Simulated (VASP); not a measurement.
Consider the following.

```xyz
2
Lattice="0.0000 2.7858 2.7858 2.7858 0.0000 2.7858 2.7858 2.7858 0.0000" Properties=species:S:1:pos:R:3 pbc="T T T"
Gd     0.0000     0.0000     0.0000
S      2.7858     2.7858     2.7858
```

All values below come from r2SCAN meta-GGA, VASP's PBE PAW potentials (set 64) (plane waves; VASP). Numerical set-up: 480 eV cut-off, 10×10×10 Γ-centred mesh, first-order Methfessel-Paxton smearing of 0.10 eV, potentials Gd_3 S.

The 4f electrons are frozen in the core of the lanthanide potential, so 4f levels, which can set the real gap, and their magnetism are missing.

Stress in GPa, positive for a compressed cell; the cube axes lie along x, y and z, and the ions stay on their sites.

```
strain                                      σxx    σyy    σzz
----------------------------------------  -----  -----  -----
none                                      -0.01  -0.01  -0.01
εxx = -2.0 %, εyy = -2.0 %, εzz = -2.0 %   6.99   6.99   6.99
εxx = +2.0 %, εzz = +2.0 %                -4.68  -1.44  -4.68
```

Question: Fit C11 and C12 to these rows, and predict the stress for εxx = -4.0 %, εyy = -4.0 %.

Answer: Least squares on Δσ_i = −C11 ε_i − C12 (ε_j + ε_k) over all components shown gives C11 = 216 GPa and C12 = 54 GPa, and so σxx, σyy, σzz = 10.82, 10.82, 4.34 GPa. The run gave 14.42, 14.42, 2.35 GPa; the difference holds the non-linear terms and numerical noise. The fit joins one compressed and one stretched cell, so non-linear terms also enter C11 and C12, which are rough effective values and not the elastic constants at zero strain.

Left out are shears, moved atoms, failed runs and, from the fit, strains over 2.5 %.

The structure comes from a computed database's GdS entry (Fm-3m); how it stands against other phases isn't given here. The electron count is odd and the run is not spin-polarised, which forces a metal.
